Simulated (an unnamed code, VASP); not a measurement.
# GeS2 (1T-GeS2 monolayer) in two plane-wave programs, part 2 of 2

Aim: how closely do two programs agree when they are given the same cell, functional and k mesh? Of the first pair: The structure shown is the start of the unnamed-code relaxation below; VASP solves that cell, so the two are compared at the walk's first step.

VASP 6.6.1 and the unnamed code.

So far: Starting point; the unnamed code: relaxation, PBE with D3(BJ); VASP: single point, PBE with D3(BJ), start cell, pair 1.

## 3. VASP: single point, PBE with D3(BJ), start cell, pair 1 (continued)

Level of this step: PBE with D3(BJ); plane waves and PAW (S, Ge_d) (VASP).

Numbers of over 12 decimals in the logs are rounded to 6 here.

OUTCAR, selected parts (step 3):

```text
ion  position               nearest neighbor table
   1  0.667  0.333  0.474-   3 2.18   3 2.18   3 2.18   2 2.68   2 2.68   2 2.68
   2  0.333  0.667  0.526-   3 2.18   3 2.18   3 2.18   1 2.68   1 2.68   1 2.68
   3  0.000  0.000  0.500-   2 2.18   1 2.18   1 2.18   2 2.18   2 2.18   1 2.18

  LATTYP: Found a hexagonal cell.
 ALAT       =     3.4500000000
 C/A-ratio  =    10.0257547826

 Subroutine GETGRP returns: Found 12 space group operations
 (whereof 12 operations were pure point group operations)

The static configuration has the point symmetry D_3d.

 Found     19 irreducible k-points:

   k-points           NKPTS =     19   k-points in BZ     NKDIM =     19   number of bands    NBANDS=     19

   dimension x,y,z NGX =    24 NGY =   24 NGZ =  240
   dimension x,y,z NGXF=    48 NGYF=   48 NGZF=  480

   ENCUT  =  410.0 eV  30.13 Ry    5.49 a.u.   5.70  5.70 57.11*2*pi/ulx,y,z

   NELECT =      26.0000    total number of electrons

 k-points in reciprocal lattice and weights: Automatic mesh
   0.00000000  0.00000000  0.00000000       0.007
   0.08333333 -0.00000000  0.00000000       0.042
   0.16666667  0.00000000  0.00000000       0.042
   0.25000000  0.00000000  0.00000000       0.042
   0.33333333 -0.00000000  0.00000000       0.042
   0.41666667 -0.00000000  0.00000000       0.042
   0.50000000  0.00000000  0.00000000       0.021
   0.08333333  0.08333333  0.00000000       0.042
   0.16666667  0.08333333  0.00000000       0.083
[...]
0.33333333  0.25000000  0.00000000       0.083
   0.33333333  0.33333333  0.00000000       0.014

 dipolmoment           0.000000      0.000000      0.000000 electrons x Angstroem

 average (electrostatic) potential at core
       1 -95.4233       2 -95.4233       3 -83.6543

 E-fermi :  -3.3594

 k-point     1 :       0.0000    0.0000    0.0000
  band No.  band energies     occupation
    ...
      9      -7.1453      2.00000
     10      -7.1453      2.00000
     11      -6.8917      2.00000
     12      -6.8917      2.00000
     13      -4.9091      2.00000
     14      -2.7893      0.00002
     15      -1.1780      0.00000
     16       0.3727      0.00000
     17       0.3727      0.00000
     18       1.2498      0.00000
    ...

 k-point     2 :       0.0833   -0.0000    0.0000
  band No.  band energies     occupation
    ...
      9      -8.1287      2.00000
     10      -7.9412      2.00000
     11      -6.7506      2.00000
     12      -6.1205      2.00000
     13      -4.4644      2.00000
     14      -2.1968      0.00000
     15      -0.9772      0.00000
     16       0.1519      0.00000
     17       0.4554      0.00000
     18       1.3941      0.00000
    ...

 k-point     3 :       0.1667    0.0000    0.0000
  band No.  band energies     occupation
    ...
      9      -8.7705      2.00000
     10      -8.4554      2.00000
     11      -7.0298      2.00000
     12      -5.4102      2.00000
     13      -4.1088      2.00000
     14      -1.6329      0.00000
     15      -0.5334      0.00000
     16       0.7790      0.00000
     17       0.8216      0.00000
     18       1.4500      0.00000
    ...

 Edisp (eV)   -0.75065

  Total      14.87056    14.87056    11.10941     0.00000     0.00000     0.00000
  in kB      66.82406    66.82408    49.92251     0.00000     0.00000     0.00000
  external pressure =       61.19 kB  Pullay stress =        0.00 kB

  energy-cutoff  :      410.00
  volume of cell :      356.54
      direct lattice vectors                 reciprocal lattice vectors
     3.450000000  0.000000000  0.000000000     0.289855072  0.167347884  0.000000000
    -1.725000000  2.987788000  0.000000000     0.000000000  0.334695768  0.000000000
     0.000000000  0.000000000 34.588854000     0.000000000  0.000000000  0.028911047

 POSITION                                       TOTAL-FORCE (eV/Angst)
 -----------------------------------------------------------------------------------
      1.72500      0.99593     16.40000         0.000000      0.000000     -6.250582
      0.00000      1.99186     18.18885        -0.000000     -0.000000      6.250582
      0.00000      0.00000     17.29443         0.000000      0.000000     -0.000000
 -----------------------------------------------------------------------------------
    total drift:                               -0.000000      0.000371      0.000000

  FREE ENERGIE OF THE ION-ELECTRON SYSTEM (eV)
  ---------------------------------------------------
  free  energy   TOTEN  =       -10.8066761827 eV

  energy  without entropy=      -10.8066759622  energy(sigma->0) =      -10.80667607

 vacuum level on the upper side and lower side of the slab         1.742         1.742

 total charge
# of ion       s       p       d       tot
------------------------------------------
    1        1.364   2.506   0.000   3.870
    2        1.364   2.506   0.000   3.870
    3        1.036   1.392  10.401  12.828
--------------------------------------------------
tot          3.764   6.404  10.401  20.568

[... 3 further parts left out ...]
```

## 4. Side by side

Known differences besides the potentials themselves: the unnamed code cuts the interaction across the vacuum, VASP repeats the sheet with a dipole correction (LDIPOL); the cutoff is 420 eV in the unnamed code and 410 eV in VASP. Total energies have different zeros and are not compared.

Forces (eV/Å; atoms numbered as in POSCAR):

```csv
atom,"unnamed code x, y, z","VASP x, y, z"
S1,"0.000, 0.000, -6.282","0.000, 0.000, -6.251"
S2,"0.000, 0.000, 6.282","0.000, 0.000, 6.251"
Ge3,"0.000, 0.000, 0.000","0.000, 0.000, 0.000"
```

The forces differ by 15 meV/Å r.m.s., which is 0.5 % of the r.m.s. force of 2.947 eV/Å (both taken over all components). Where the cell holds vacuum, a pressure given here is an average over it and none of the material.

## 5. The unnamed code: relaxation, PBE with D3(BJ)

This run makes the geometry at which the two programs are then compared.

The structure compared here is the end of the unnamed-code relaxation.

This is the run of step 2 again, met here at its other cell.

## 6. VASP: single point, PBE with D3(BJ), relaxed cell, pair 2

The same cell, functional, mesh and smearing now go to VASP, with its own data sets.

Input file INCAR:

```
SYSTEM = GeS2
PREC = Accurate
ENCUT = 410
EDIFF = 1E-06
NELM = 120
ISMEAR = -1
SIGMA = 0.05
LREAL = .FALSE.
ALGO = Normal
GGA = PE
IVDW = 12
NBANDS = 19
LORBIT = 11
LWAVE = .FALSE.
LCHARG = .FALSE.
ISIF = 2
LDIPOL = .TRUE.
IDIPOL = 3
DIPOL = 0.5 0.5 0.5
LVHAR = .TRUE.
LASPH = .TRUE.
GGA_COMPAT = .FALSE.
EFERMI = MIDGAP
NELMDL = -8
```

Input file POSCAR:

```
GeS2
1.0
    3.4144794915      0.0000000000      0.0000000000
   -1.7072397458      2.9570259804      0.0000000000
    0.0000000000      0.0000000000     34.5888543835
S Ge
2 1
Direct
    0.6666666667      0.3333333333      0.4595719846
    0.3333333333      0.6666666667      0.5404280154
    0.0000000000      0.0000000000      0.5000000000
```

Input file KPOINTS:

```
Automatic mesh
0
Gamma
12 12 1
0 0 0
```

PAW data sets: S and Ge_d (PBE family, release 64).

The run is started by

```
mpirun -np 1 vasp_std
```

Output:

```text
[... set-up lines as in an earlier step ...]
 entering main loop
       N       E                     dE             d eps       ncg     rms          rms(c)
DAV:   1     0.180260532736E+03    0.18026E+03   -0.10153E+04   826   0.104E+03
DAV:   2     0.111830283720E+02   -0.16908E+03   -0.16125E+03   978   0.220E+02
DAV:   3    -0.130143331901E+02   -0.24197E+02   -0.24036E+02  1030   0.102E+02
DAV:   4    -0.136546304413E+02   -0.64030E+00   -0.63944E+00  1038   0.221E+01
[...]
DAV:  22    -0.133390646796E+02   -0.51488E-05   -0.73101E-08   778   0.137E-03    0.103E-03
DAV:  23    -0.133390669308E+02   -0.22511E-05   -0.30742E-08   759   0.109E-03    0.271E-04
DAV:  24    -0.133390676609E+02   -0.73009E-06   -0.84827E-09   739   0.649E-04
   1 F= -.14041780E+02 E0= -.14041757E+02  d E =-.471467E-04
```

From OUTCAR (step 6):

```text
 Edisp (eV)   -0.70271

  Total      -0.13055    -0.13055    -0.10861     0.00000     0.00000    -0.00000
  in kB      -0.59893    -0.59893    -0.49826     0.00000     0.00000    -0.00000
  external pressure =       -0.57 kB  Pullay stress =        0.00 kB

 POSITION                                       TOTAL-FORCE (eV/Angst)
 -----------------------------------------------------------------------------------
      1.70724      0.98568     15.89607         0.000000     -0.000000      0.013292
     -0.00000      1.97135     18.69279        -0.000000      0.000000     -0.013292
      0.00000      0.00000     17.29443        -0.000000      0.000000      0.000000
 -----------------------------------------------------------------------------------
    total drift:                               -0.000000      0.000000      0.000000

  FREE ENERGIE OF THE ION-ELECTRON SYSTEM (eV)
  ---------------------------------------------------
  free  energy   TOTEN  =       -14.0417800938 eV

  energy  without entropy=      -14.0417329471  energy(sigma->0) =      -14.04175652

[... 1 part as in an earlier step ...]

[... 2 further parts left out ...]
[key lines of the parts left out:]
E-fermi :  -4.1743
```

## 7. Side by side

Both answers:

```csv
quantity,unnamed code,VASP,difference
gap on the k mesh (eV),0.726,0.727,-0.001
```

The largest component of a force difference here is 14 meV/Å. A gap on the mesh is an upper bound, since the band edges may lie between its points. Where the cell holds vacuum, a pressure given here is an average over it and none of the material.

## 8. Outcome

| Item | Value |
| --- | --- |
| r.m.s. force difference (single point, PBE with D3(BJ), start cell, pair 1) | 0.51 % of the r.m.s. force |
| difference in gap on the k mesh (single point, PBE with D3(BJ), relaxed cell, pair 2) | -9.1e-4 eV |
| r.m.s. force difference (single point, PBE with D3(BJ), relaxed cell, pair 2) | 6.4 meV/Å |

**Reading.** The r.m.s. force difference is 6.4 meV/Å (single point, PBE with D3(BJ), relaxed cell, pair 2), within the 12 meV/Å picked in this series as the mark of a large difference. Such differences can come from data sets, numerical settings and the points named under the comparisons, not from the functional's error against experiment.

[Lines on the potential files, build, host, timing and source positions are cut from VASP's logs without a mark.]

[Logs are printed without paths, hosts, clocks, repeated set-up lines and the standing remarks that a program may print on its own settings, such as how far it seeks lower states.]

[Hosts, paths, dates, database ids (printed as entryN), source tags and the programs' standing remarks are cut or masked in the printed files.]

[VASP runs that did not converge can be left out without a line of their own.]
